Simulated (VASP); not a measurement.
All values below come from r2SCAN+rVV10, VASP's PBE PAW potentials (set 64) (plane waves; VASP 6.6.1).

The input files of a VASP run:

### KPOINTS
```
Automatic mesh
0
Gamma
7 7 4
0 0 0
```

### POSCAR
```
Te
1
    2.2351029007    -3.8713114817    -0.0000000000
    2.2351029007     3.8713114817     0.0000000000
    0.0000000000     0.0000000000     5.9557604549
Te
3
Direct
  0.0000000000   0.2651653613   0.6666670000
  0.7348346387   0.7348346387   1.0000000000
  0.2651653613   0.0000000000   0.3333330000
```

**INCAR**
```
! general
SYSTEM  =Te
PREC    =Accurate
ENCUT   =520
LREAL   =.FALSE.
LASPH   =.TRUE.   ! aspherical one-centre terms

! electronic loop
EDIFF   =1E-7
NELM    =100
ALGO    =Normal
LMAXMIX =4
LMIXTAU =.TRUE.

! smearing
ISMEAR  =-5

! functional
METAGGA =R2SCAN
LUSE_VDW=.TRUE.
BPARAM  =11.95
CPARAM  =0.0093

! ions
ISIF    =2   ! forces and stress, cell fixed

! output
LWAVE   =.FALSE.
LCHARG  =.FALSE.
LORBIT  =11   ! lm-projected
NEDOS   =601

! other
LEFG    =.TRUE.
```

File KPOINTS_OPT:
```
k-points along high-symmetry lines
6
Line-mode
Reciprocal
  0.000000   0.000000   0.000000 ! GAMMA
  0.500000   0.000000   0.000000 ! M

  0.500000   0.000000   0.000000 ! M
  0.333333   0.333333   0.000000 ! K

  0.333333   0.333333   0.000000 ! K
  0.000000   0.000000   0.000000 ! GAMMA

  0.000000   0.000000   0.000000 ! GAMMA
  0.000000   0.000000   0.500000 ! A

  0.000000   0.000000   0.500000 ! A
  0.500000   0.000000   0.500000 ! L

  0.500000   0.000000   0.500000 ! L
  0.333333   0.333333   0.500000 ! H

  0.333333   0.333333   0.500000 ! H
  0.000000   0.000000   0.500000 ! A

  0.500000   0.000000   0.500000 ! L
  0.500000   0.000000   0.000000 ! M

  0.333333   0.333333   0.500000 ! H
  0.333333   0.333333   0.000000 ! K
```

POTCAR, in this order: Te (PBE.64 set). Program: vasp_std.

What VASP printed:

OUTCAR:
```
 ion  position               nearest neighbor table
   1  0.000  0.265  0.667-   2 2.86   3 2.86   2 3.50   2 3.50   3 3.50   3 3.50
   2  0.735  0.735  0.000-   3 2.86   1 2.86   1 3.50   3 3.50   3 3.50   1 3.50
   3  0.265  0.000  0.333-   2 2.86   1 2.86   2 3.50   2 3.50   1 3.50   1 3.50
  LATTYP: Found a hexagonal cell.
 ALAT       =     4.4702055395
 C/A-ratio  =     1.3323236264
 Subroutine PRICEL returns:
 Original cell was already a primitive cell.
 Subroutine GETGRP returns: Found  6 space group operations
The static configuration has the point symmetry C_2 .
 The point group associated with its full space group is D_3 .
The dynamic configuration has the point symmetry C_2 .
 Subroutine INISYM returns: Found  6 space group operations
 Subroutine IBZKPT returns following result:
 Found     28 irreducible k-points:

 Following reciprocal coordinates:
            Coordinates               Weight
  0.000000  0.000000  0.000000      1.000000
  0.142857  0.000000  0.000000      6.000000
  0.285714 -0.000000  0.000000      6.000000
  0.428571 -0.000000  0.000000      6.000000
  0.142857  0.142857  0.000000      6.000000
  0.285714  0.142857  0.000000     12.000000
...
```

OSZICAR:
```
       N       E                     dE             d eps       ncg     rms          rms(c)
DAV:   1     0.112882745146E+02    0.11288E+02   -0.68269E+03   728   0.114E+03
DAV:   2    -0.732548415662E+02   -0.84543E+02   -0.81649E+02   994   0.160E+02
DAV:   3    -0.787441710265E+02   -0.54893E+01   -0.54595E+01   878   0.462E+01
DAV:   4    -0.788275492639E+02   -0.83378E-01   -0.83315E-01   864   0.696E+00
DAV:   5    -0.788291506948E+02   -0.16014E-02   -0.16014E-02   905   0.952E-01    0.100E+01
DAV:   6    -0.765608655918E+02    0.22683E+01   -0.23942E-01   728   0.486E+00    0.749E+00
DAV:   7    -0.743671497242E+02    0.21937E+01   -0.13213E+00   733   0.729E+00    0.527E+00
DAV:   8    -0.756828952318E+02   -0.13157E+01   -0.65163E-01   728   0.628E+00    0.564E-01
DAV:   9    -0.756863597338E+02   -0.34645E-02   -0.89159E-02   728   0.256E+00    0.158E-01
DAV:  10    -0.757409629367E+02   -0.54603E-01   -0.15192E-02   738   0.109E+00    0.256E-01
DAV:  11    -0.757403954695E+02    0.56747E-03   -0.20352E-04   883   0.134E-01    0.250E-01
DAV:  12    -0.757394237573E+02    0.97171E-03   -0.12043E-04   783   0.114E-01    0.311E-01
DAV:  13    -0.757429794425E+02   -0.35557E-02   -0.78059E-03   728   0.906E-01    0.144E-01
DAV:  14    -0.757438241006E+02   -0.84466E-03   -0.57958E-04   728   0.232E-01    0.103E-01
DAV:  15    -0.757439300057E+02   -0.10591E-03   -0.16608E-04   753   0.110E-01    0.382E-02
DAV:  16    -0.757437899599E+02    0.14005E-03   -0.79771E-05   728   0.958E-02    0.222E-02
DAV:  17    -0.757439394135E+02   -0.14945E-03   -0.94836E-05   728   0.102E-01    0.208E-02
DAV:  18    -0.757439402592E+02   -0.84566E-06   -0.47887E-06   833   0.179E-02    0.994E-03
DAV:  19    -0.757439428626E+02   -0.26034E-05   -0.14202E-06   728   0.139E-02    0.314E-03
DAV:  20    -0.757439429342E+02   -0.71586E-07   -0.89478E-08   544   0.339E-03
   1 F= -.75743943E+02 E0= -.75743943E+02  d E =0.000000E+00
       N       E                     dE             ncg
       N       E                     dE             ncg
```

File OUTCAR:
```
------------------------ aborting loop because EDIFF is reached ----------------------------------------
  FORCE on cell =-STRESS in cart. coord.  units (eV):
  Direction    XX          YY          ZZ          XY          YZ          ZX
  --------------------------------------------------------------------------------------
  Total        0.0173819      0.0173818      0.0267445      0.0000000      0.0000000     -0.0000000
  in kB        0.2701990      0.2701990      0.4157410      0.0000000      0.0000000     -0.0000000
  external PRESSURE =       0.3187130 kB  Pullay stress =       0.0000000 kB
  volume of cell :      103.07
      direct lattice vectors                 reciprocal lattice vectors
     2.235102901 -3.871311482  0.000000000     0.223703347 -0.129155198  0.000000000
     2.235102901  3.871311482  0.000000000     0.223703347  0.129155198  0.000000000
     0.000000000  0.000000000  5.955760455     0.000000000  0.000000000  0.167904671
 POSITION                                       TOTAL-FORCE (eV/Angst)
 -----------------------------------------------------------------------------------
      0.59267      1.02654      3.97051         0.000131      0.000228      0.000000
      3.28486      0.00000      0.00000        -0.000263      0.000000      0.000000
      0.59267     -1.02654      1.98525         0.000131     -0.000228     -0.000000
 -----------------------------------------------------------------------------------
    total drift:                               -0.000177     -0.000391      0.000014
  FREE ENERGIE OF THE ION-ELECTRON SYSTEM (eV)
  ---------------------------------------------------
  free  energy   TOTEN  =       -75.7439429342 eV

  energy  without entropy=      -75.7439429342  energy(sigma->0) =      -75.74394293

 total charge

# of ion       s       p       d       tot
------------------------------------------
    1        1.435   1.834   0.043   3.313
    2        1.435   1.834   0.043   3.313
    3        1.435   1.834   0.043   3.313
--------------------------------------------------
tot          4.305   5.503   0.130   9.939

 Electric field gradients after diagonalization (V/A^2)
 (convention: |V_zz| > |V_xx| > |V_yy|)
----------------------------------------------------------------------
 ion       V_xx      V_yy      V_zz     asymmetry (V_yy - V_xx)/ V_zz
----------------------------------------------------------------------
   1     387.244   191.127  -578.370       0.339
   2     387.244   191.126  -578.370       0.339
   3     387.244   191.127  -578.370       0.339
```
(Selected blocks of OUTCAR.)

### OUTCAR
```
 val. band max:        5.5000314733   @ k =   0.4286   0.1429   0.5000

 cond. band min:       6.2284603123   @ k =   0.0000   0.0000   0.5000


 Fermi energy:         5.5338683724

 k-point     1 :       0.0000    0.0000    0.0000
  band No.  band energies     occupation
      1      -8.4832      2.00000
      2      -4.9969      2.00000
      3      -4.9969      2.00000
      4       2.4378      2.00000
      5       2.7722      2.00000
      6       2.7722      2.00000
      7       3.9218      2.00000
      8       3.9218      2.00000
      9       4.7981      2.00000
     10       6.7557      0.00000
     11       6.7557      0.00000
     12       7.4271      0.00000
     13      10.9339      0.00000

 k-point     2 :       0.1429    0.0000    0.0000
  band No.  band energies     occupation
      1      -8.3430      2.00000
      2      -5.0427      2.00000
      3      -4.9549      2.00000
      4       1.5607      2.00000
      5       2.1762      2.00000
      6       2.4877      2.00000
      7       4.2727      2.00000
      8       4.5986      2.00000
      9       4.8995      2.00000
     10       6.5519      0.00000
     11       6.6990      0.00000
     12       7.2979      0.00000
     13      10.5310      0.00000

 k-point     3 :       0.2857   -0.0000    0.0000
  band No.  band energies     occupation
      1      -7.9597      2.00000
      2      -5.2678      2.00000
      3      -4.8503      2.00000
      4       0.7323      2.00000
      5       1.4676      2.00000
      6       2.0348      2.00000
      7       3.6830      2.00000
      8       4.5898      2.00000
      9       4.7601      2.00000
     10       6.6668      0.00000
     11       6.8880      0.00000
     12       8.0973      0.00000
     13       9.5826      0.00000

 k-point     4 :       0.4286   -0.0000    0.0000
  band No.  band energies     occupation
      1      -7.5155      2.00000
      2      -5.6505      2.00000
      3      -4.7561      2.00000
...
```

The band edges printed above come from the 7 × 7 × 4 mesh alone, which misses the point H, so they make the gap far too large. With the path included, the valence band maximum is at 5.63 eV (between L and H) and the conduction band minimum at 5.93 eV (at H), a gap of 0.30 eV. The path is coarsely sampled too, so even this indirect gap can be somewhat too large. Unless said otherwise, spin-orbit coupling is left out, though it shifts the bands of the heavy elements here.

The compound is Te in the trig structure. It was relaxed first.
